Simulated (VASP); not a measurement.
# TlSbO2 in VASP: notebook, part 2 of 2

VASP 6.6.1.

**5. Single point, r2SCAN**

This run uses another cell than the first one, of 17.34 Å³/atom, 0.991 times its volume.

File POSCAR:

```
TlSbO2
1.0
    1.7581217909      1.0150520892      6.4759405486
   -1.7581217909      1.0150520892      6.4759405486
    0.0000000000     -2.0301041785      6.4759405486
Tl Sb O
1 1 2
Direct
    0.9973692554      0.0030348418     -0.0011416809
    0.4962267955      0.4955203598      0.5035638234
    0.1963094818      0.2729207841      0.2094277556
    0.7748561972      0.7521751746      0.7927107393
```

File INCAR.step1:

```
SYSTEM = TlSbO2
PREC = Accurate
ENCUT = 520
ISMEAR = -1
SIGMA = 0.02
LREAL = .False.
LASPH = .True.
NELM = 100
NBANDS = 23
GGA = PE
ALGO = Normal
EDIFF = 1E-4
LWAVE = .True.
LCHARG = .False.
```

File INCAR.step2:

```
SYSTEM = TlSbO2
PREC = Accurate
ENCUT = 520
EDIFF = 1E-6
ISMEAR = -1
SIGMA = 0.02
LREAL = .False.
LASPH = .True.
NELM = 100
ALGO = Normal
ISIF = 2
LWAVE = .False.
LCHARG = .False.
METAGGA = R2SCAN
LMIXTAU = .True.
NBANDS = 23
ISTART = 1
```

File KPOINTS:

```
regular mesh
0
Gamma
  4 4 4
  0 0 0
```

Potentials or basis: VASP PAW PBE potentials, release 64 (Tl_d, Sb, O).

Launch:

```
$ cat potpaw_PBE.64/Tl_d/POTCAR potpaw_PBE.64/Sb/POTCAR potpaw_PBE.64/O/POTCAR > POTCAR
$ cp INCAR.step1 INCAR
$ mpirun -np 1 vasp_std > vasp.out
$ cp INCAR.step2 INCAR
$ mpirun -np 1 vasp_std > vasp.out
```

OUTCAR:

```text
SYSTEM = TlSbO2
   PREC = Accurate
   ENCUT = 520
   EDIFF = 1E-6
   ISMEAR = -1
   LREAL = .False.
   LASPH = .True.
   NELM = 100
   ISIF = 2
   METAGGA = R2SCAN
   ISTART = 1

 ion  position               nearest neighbor table
   1  0.997  0.003  0.999-   3 2.81   4 2.85   4 2.91   3 2.94   4 2.95   3 2.96   2 3.79   2 3.80
                             2 3.81   2 3.83   2 3.84   2 3.85
   2  0.496  0.496  0.504-   3 2.28   4 2.29   3 2.30   4 2.32   4 2.38   3 2.48   1 3.79   1 3.80
                             1 3.81   1 3.83   1 3.84   1 3.85
   3  0.196  0.273  0.209-   2 2.28   2 2.30   2 2.48   1 2.81   1 2.94   1 2.96
   4  0.775  0.752  0.793-   2 2.29   2 2.32   2 2.38   1 2.85   1 2.91   1 2.95

  LATTYP: Found a trigonal (rhomboedric) cell.
 ALAT       =     6.7866876283
 COS(alpha) =     0.8657815594

  Lattice vectors:

 A1 = (   1.7581217909,   1.0150520892,   6.4759405486)
 A2 = (  -1.7581217909,   1.0150520892,   6.4759405486)
 A3 = (   0.0000000000,  -2.0301041785,   6.4759405486)

Analysis of symmetry for initial positions (statically):
=====================================================================
 Subroutine PRICEL returns:
 Original cell was already a primitive cell.

 Routine SETGRP: Setting up the symmetry group for a
 trigonal (rhombohedral) supercell.

 Subroutine GETGRP returns: Found  1 space group operations
 (whereof  1 operations were pure point group operations)
 out of a pool of 12 trial point group operations.

The static configuration has the point symmetry C_1 .

Analysis of symmetry for dynamics (positions and initial velocities):
=====================================================================
 Subroutine PRICEL returns:
 Original cell was already a primitive cell.

 Routine SETGRP: Setting up the symmetry group for a
 trigonal (rhombohedral) supercell.

 Subroutine GETGRP returns: Found  1 space group operations
 (whereof  1 operations were pure point group operations)
 out of a pool of 12 trial point group operations.

The dynamic configuration has the point symmetry C_1 .

 Subroutine INISYM returns: Found  1 space group operations
 (whereof  1 operations are pure point group operations),
 and found     1 'primitive' translations

----------------------------------------------------------------------------------------

                                     Primitive cell

  volume of cell :      69.3412

  direct lattice vectors                    reciprocal lattice vectors
     1.758121791  1.015052089  6.475940549     0.284394405  0.164195186  0.051472575
    -1.758121791  1.015052089  6.475940549    -0.284394405  0.164195186  0.051472575
     0.000000000 -2.030104178  6.475940549     0.000000000 -0.328390372  0.051472575

  length of vectors
     6.786687628  6.786687628  6.786687628     0.332399853  0.332399853  0.332399853

  position of ions in fractional coordinates (direct lattice)
     0.997369255  0.003034842  0.998858319
     0.496226796  0.495520360  0.503563823
     0.196309482  0.272920784  0.209427756
     0.774856197  0.752175175  0.792710739

  ion indices of the primitive-cell ions
   primitive index   ion index
                 1           1
                 2           2
                 3           3
                 4           4

----------------------------------------------------------------------------------------

 KPOINTS: regular mesh

Automatic generation of k-mesh.
 Grid dimensions read from file:
 generate k-points for:    4    4    4

 Generating k-lattice:

  Cartesian coordinates                     Fractional coordinates (reciprocal lattice)
     0.071098601  0.041048797  0.012868144     0.250000000  0.000000000  0.000000000
    -0.071098601  0.041048797  0.012868144     0.000000000  0.250000000  0.000000000
     0.000000000 -0.082097593  0.012868144    -0.000000000 -0.000000000  0.250000000

  Length of vectors
     0.083099963  0.083099963  0.083099963

  Shift w.r.t. Gamma in fractional coordinates (k-lattice)
     0.000000000  0.000000000  0.000000000

 Subroutine IBZKPT returns following result:
 ===========================================

 Found     36 irreducible k-points:

 Following reciprocal coordinates:
            Coordinates               Weight
  0.000000  0.000000  0.000000      1.000000
  0.250000  0.000000  0.000000      2.000000
  0.000000  0.250000  0.000000      2.000000
 -0.000000 -0.000000  0.250000      2.000000
  0.500000  0.000000  0.000000      1.000000
  0.000000  0.500000  0.000000      1.000000
[... 16 lines left out ...]
  0.250000  0.250000  0.250000      2.000000
  0.500000  0.250000  0.250000      2.000000
 [... further k-points ...]
   k-points           NKPTS =     36   k-points in BZ     NKDIM =     36   number of bands    NBANDS=     23
   number of dos      NEDOS =    301   number of ions     NIONS =      4
   total plane-waves  NPLWV = 125000
   dimension x,y,z NGX =    50 NGY =   50 NGZ =   50
   dimension x,y,z NGXF=   100 NGYF=  100 NGZF=  100
   ions per type =               1   1   2
   NGX,Y,Z   is equivalent  to a cutoff of  12.25, 12.25, 12.25 a.u.
   NGXF,Y,Z  is equivalent  to a cutoff of  24.50, 24.50, 24.50 a.u.
 SYSTEM =  TlSbO2
   PREC   = accura    normal or accurate (medium, high low for compatibility)
   ISTART =      1    job   : 0-new  1-cont  2-samecut
   ICHARG =      0    charge: 1-file 2-atom 10-const
   ISPIN  =      1    spin polarized calculation?
   LNONCOLLINEAR =      F non collinear calculations
   LSORBIT =      F    spin-orbit coupling
   LASPH  =      T    aspherical Exc in radial PAW
   ENCUT  =  520.0 eV  38.22 Ry    6.18 a.u.  12.62 12.62 12.62*2*pi/ulx,y,z
   NELM   =    100;   NELMIN=  2; NELMDL=  0     # of ELM steps
   EDIFF  = 0.1E-05   stopping-criterion for ELM
   LREAL  =      F    real-space projection
   EDIFFG = 0.1E-04   stopping-criterion for IOM
   NSW    =      0    number of steps for IOM
   IBRION =     -1    ionic relax: 0-MD 1-quasi-New 2-CG
   NFREE  =      0    steps in history (QN), initial steepest desc. (CG)
   ISIF   =      2    stress and relaxation
   ISYM   =      2    0-nonsym 1-usesym 2-fastsym
   POTIM  = 0.5000    time-step for ionic-motion
   TEBEG  =    0.0;   TEEND  =   0.0 temperature during run
   PSTRESS=    0.0 pullay stress
   NELECT =      30.0000    total number of electrons
   NUPDOWN=      -1.0000    fix difference up-down
   EMIN   =  10.00;   EMAX   =-10.00  energy-range for DOS
   EFERMI =   0.00;   METHOD = LEGACY
   ISMEAR =    -1;   SIGMA  =   0.02  broadening in eV -4-tet -1-fermi 0-gaus
   EFERMI_NEDOS =   21; number of points for ismear=-14 and -15
   IALGO  =     38    algorithm
   IMIX   =      4    mixing-type and parameters
     AMIX     =   0.40;   BMIX     =  1.00
     AMIX_MAG =   1.60;   BMIX_MAG =  1.00
  volume/ion in A,a.u.               =      17.34       116.98
  Fermi-wavevector in a.u.,A,eV,Ry     =   1.238183  2.339826 20.859048  1.533097
  Thomas-Fermi vector in A             =   2.372719
   LORBIT       =      0    0 simple, 1 ext, 2 COOP (PROOUT), +10 PAW based schemes
   METAGGA = R2SCAN    functional components
   LHFCALC =     F    Hartree Fock is set to
   AEXX    =    0.0000 exact exchange contribution
   IVDW    =     0    specifies the selected vdW correction
   LEPSILON=     F    determine dielectric tensor
   LRPA    =     F    only Hartree local field effects (RPA)
 non-spin polarized calculation
  energy-cutoff  :      520.00
  volume of cell :       69.34
 maximum number of plane-waves:      1902
   NGX = 25   NGY = 25   NGZ = 25

 number of electron      30.0000002 magnetization

 Free energy of the ion-electron system (eV)
  ---------------------------------------------------
  ext. energy  EPLUGINS =         0.00000000
  ---------------------------------------------------
  free energy    TOTEN  =       -93.98729249 eV

  energy without entropy =      -93.98635530  energy(sigma->0) =      -93.98682389

 E-fermi :   6.7389     XC(G=0): -10.9520

 val. band max:        6.6699724459   @ k =   0.5000   0.2500   0.0000
 cond. band min:       6.8030357325   @ k =   0.2500   0.2500  -0.2500
 fundamental gap:      0.1330632866
 Fermi energy:         6.7388631938

 k-point     1 :       0.0000    0.0000    0.0000
  band No.  band energies     occupation
      1     -13.4860      2.00000
      2     -12.3709      2.00000
      3      -5.2980      2.00000
      4      -5.2728      2.00000
      5      -5.2715      2.00000
      6      -4.9402      2.00000
[... 613 lines left out ...]
     22      14.7042      0.00000
     23      18.6218      0.00000

 [... further k-points ...]
[... 5 lines left out ...]
  --------------------------------------------------------------------------------------
  -------------------------------------------------------------------------------------
  Total       -0.0834173      0.2514830     -0.0377299      0.2847989     -0.3821640      0.5431553
  in kB       -1.9274149      5.8106917     -0.8717751      6.5804791     -8.8301675     12.5499847
  external PRESSURE =       1.0038339 kB  Pullay stress =       0.0000000 kB

 VOLUME and BASIS-vectors are now :
 -----------------------------------------------------------------------------
  energy-cutoff  :      520.00
  volume of cell :       69.34
      direct lattice vectors                 reciprocal lattice vectors
     1.758121791  1.015052089  6.475940549     0.284394405  0.164195186  0.051472575
    -1.758121791  1.015052089  6.475940549    -0.284394405  0.164195186  0.051472575
     0.000000000 -2.030104178  6.475940549     0.000000000 -0.328390372  0.051472575

 POSITION                                       TOTAL-FORCE (eV/Angst)
 -----------------------------------------------------------------------------------
      1.74816     -1.01232     12.94710         0.021385     -0.005320     -0.119324
      0.00124     -0.01561      9.68354         0.199036     -0.032723      0.165762
     -0.13469      0.05113      4.39495         0.196966     -0.186725      0.056399
      0.03988     -0.05927     15.02251        -0.417387      0.224768     -0.102838
 -----------------------------------------------------------------------------------
    total drift:                               -0.000202      0.000042      0.000039

  FREE ENERGIE OF THE ION-ELECTRON SYSTEM (eV)
  ---------------------------------------------------
  free  energy   TOTEN  =       -93.9872924929 eV

  energy  without entropy=      -93.9863552968  energy(sigma->0) =      -93.98682389
```

Wall time 5.5 min (1 thread of Intel Xeon 6975P-C (Granite Rapids), shared host); peak memory 0.4 GiB.

What came out:

| Item | Value |
| --- | --- |
| Free energy | -93.9873 eV |
| Pressure | 0.1 GPa |
| Largest force | 0.485 eV/Å |
| Band gap on the k mesh | zero (band 15 reaches 6.83 eV, above the bottom of band 16 at 6.60 eV) |

Forces on the atoms (eV/Å):
```
Tl   0.021 -0.005 -0.119
Sb   0.199 -0.033  0.166
O    0.197 -0.187  0.056
O   -0.417  0.225 -0.103
```

Stress tensor (GPa, compression positive):
```
-0.19  0.66  1.25
 0.66  0.58 -0.88
 1.25 -0.88 -0.09
```

Levels at points of the mesh, in eV from the Fermi level:
```csv
k point,band 11,band 12,band 13,band 14,band 15,band 16,band 17,band 18,band 19,band 20
"(0.00, 0.00, 0.00)",-3.58,-3.49,-3.35,-3.15,-0.64,-0.10,4.21,5.18,6.18,9.75
"(0.50, 0.00, 0.00)",-4.86,-3.84,-3.23,-2.74,-0.83,0.72,2.30,5.14,5.19,6.02
"(0.00, 0.50, 0.00)",-4.85,-3.98,-3.35,-2.62,-1.27,0.94,2.09,4.52,5.14,6.17
"(0.00, 0.00, 0.50)",-4.85,-3.82,-3.24,-2.74,-0.82,0.71,2.34,5.15,5.22,5.99
"(0.50, 0.50, 0.00)",-4.79,-4.42,-3.05,-2.74,-0.56,0.24,2.93,4.93,5.51,6.43
"(0.50, 0.00, 0.50)",-4.70,-4.13,-3.21,-3.04,-0.58,-0.14,3.25,4.53,5.59,5.63
"(0.00, 0.50, 0.50)",-4.78,-4.40,-3.06,-2.76,-0.58,0.24,2.92,4.92,5.51,6.39
"(0.50, 0.50, 0.50)",-3.50,-3.39,-3.15,-2.76,-1.87,1.06,4.37,4.50,5.40,8.88
```

Caveat: the k points lie up to 0.52 Å⁻¹ apart; the PAW data sets were made with another functional, which shifts forces and pressure a little; spin-orbit coupling is left out, which moves the levels of the heavy elements.

**6. Molecular dynamics, r2SCAN**

This run uses another cell than the first one, of 17.34 Å³/atom, 0.991 times its volume.

File POSCAR:

```
TlSbO2
1.0
    1.7581217909      1.0150520892      6.4759405486
   -1.7581217909      1.0150520892      6.4759405486
    0.0000000000     -2.0301041785      6.4759405486
Tl Sb O
1 1 2
Direct
    1.0000000000      0.0000000000      0.0000000000
    0.5000000000      0.5000000000      0.5000000000
    0.2271237186      0.2271237186      0.2271237186
    0.7728762814      0.7728762814      0.7728762814
```

File INCAR.step1:

```
PREC = Accurate
ENCUT = 520
ISMEAR = -1
SIGMA = 0.02
LREAL = F
LASPH = T
NELM = 100
ISYM = 0
GGA = PE
ALGO = Normal
EDIFF = 1E-4
LWAVE = T
LCHARG = F
```

File INCAR.step2:

```
PREC = Accurate
ENCUT = 520
EDIFF = 1E-5
ISMEAR = -1
SIGMA = 0.02
LREAL = F
LASPH = T
NELM = 100
ALGO = Normal
ISIF = 2
LWAVE = F
LCHARG = T
METAGGA = R2SCAN
LMIXTAU = T
IBRION = 0
NSW = 30
POTIM = 1.0
TEBEG = 200.0
TEEND = 200.0
ISYM = 0
NELMIN = 4
RANDOM_SEED = 5986 0 0
MDALGO = 3
LANGEVIN_GAMMA = 10 10 10
ISTART = 1
```

File KPOINTS:

```
regular mesh
0
Gamma
  4 4 4
```

Potentials or basis: VASP PAW PBE potentials, release 64 (Tl_d, Sb, O).

Launch:

```
$ cat potpaw_PBE.64/Tl_d/POTCAR potpaw_PBE.64/Sb/POTCAR potpaw_PBE.64/O/POTCAR > POTCAR
$ cp INCAR.step1 INCAR
$ mpirun -np 1 vasp_std > vasp.out
$ cp INCAR.step2 INCAR
$ mpirun -np 1 vasp_std > vasp.out
```

Run time: 1.8 h. Hardware: 1 thread of Intel Xeon Platinum 8259CL at 2.50GHz (Skylake/Cascade Lake), shared host; peak memory 0.5 GiB.

Step by step:
```
step  potential energy change (eV)  largest force (eV/Å)  pressure (GPa)  volume (Å³)  temperature (K)
   1                        0.0000                0.0128           -0.50        69.34              207
   2                        0.0004                0.0560           -0.40        69.34              219
   3                        0.0011                0.0927           -0.30        69.34              230
   4                        0.0021                0.1194           -0.22        69.34              233
   5                        0.0032                0.1261           -0.18        69.34              230
   6                        0.0042                0.1378           -0.16        69.34              227
   7                        0.0050                0.1521           -0.13        69.34              222
   8                        0.0058                0.1568           -0.15        69.34              216
   9                        0.0065                0.1622           -0.14        69.34              216
  10                        0.0072                0.1865           -0.10        69.34              217
  11                        0.0078                0.1948           -0.11        69.34              214
  12                        0.0084                0.2022           -0.07        69.34              220
  13                        0.0088                0.2141           -0.06        69.34              226
  14                        0.0092                0.2340           -0.03        69.34              223
  15                        0.0095                0.2567           -0.01        69.34              220
  16                        0.0097                0.2667            0.02        69.34              239
  17                        0.0099                0.2913            0.08        69.34              258
  18                        0.0098                0.3013            0.10        69.34              257
  19                        0.0097                0.3208            0.16        69.34              239
  20                        0.0095                0.3258            0.19        69.34              212
  21                        0.0091                0.3308            0.24        69.34              187
  22                        0.0086                0.3443            0.29        69.34              166
  23                        0.0078                0.3524            0.34        69.34              151
  24                        0.0068                0.3528            0.40        69.34              139
  25                        0.0056                0.3578            0.45        69.34              142
  26                        0.0047                0.3639            0.52        69.34              147
  27                        0.0039                0.3725            0.58        69.34              151
  28                        0.0028                0.3772            0.64        69.34              156
  29                        0.0017                0.3852            0.71        69.34              152
  30                        0.0008                0.3931            0.78        69.34              139
```

Caveat: the k points lie up to 0.52 Å⁻¹ apart; the PAW data sets were made with another functional, which shifts forces and pressure a little; spin-orbit coupling is left out, which moves the levels of the heavy elements.

**7. Overview**

| task | cell | smearing | gap on the mesh (eV) | pressure (GPa) | largest force (eV/Å) |
| --- | --- | --- | --- | --- | --- |
| single point | a = 6.806 Å, angles 30.0°, 4 atoms | fermi-dirac 0.069 eV | none | -1.0 | 0.27 |
| single point | a = 6.787 Å, angles 30.0°, 4 atoms | fermi-dirac 0.02 eV | none | 0.1 | 0.49 |
| molecular dynamics | a = 6.787 Å, angles 30.0°, 4 atoms | fermi-dirac 0.02 eV | - | - | - |

Alike in all rows: level r2SCAN; potentials or basis VASP PAW PBE potentials, release 64 (Tl_d, Sb, O); no spin polarisation; k mesh 4 × 4 × 4; cutoff (eV) 520.

Caveats: all runs use coarse meshes; the PAW data sets were made with another functional, which shifts forces and pressure a little; spin-orbit coupling is left out, which moves the levels of the heavy elements.

Absolute energies hang on the potentials; compare differences alone.
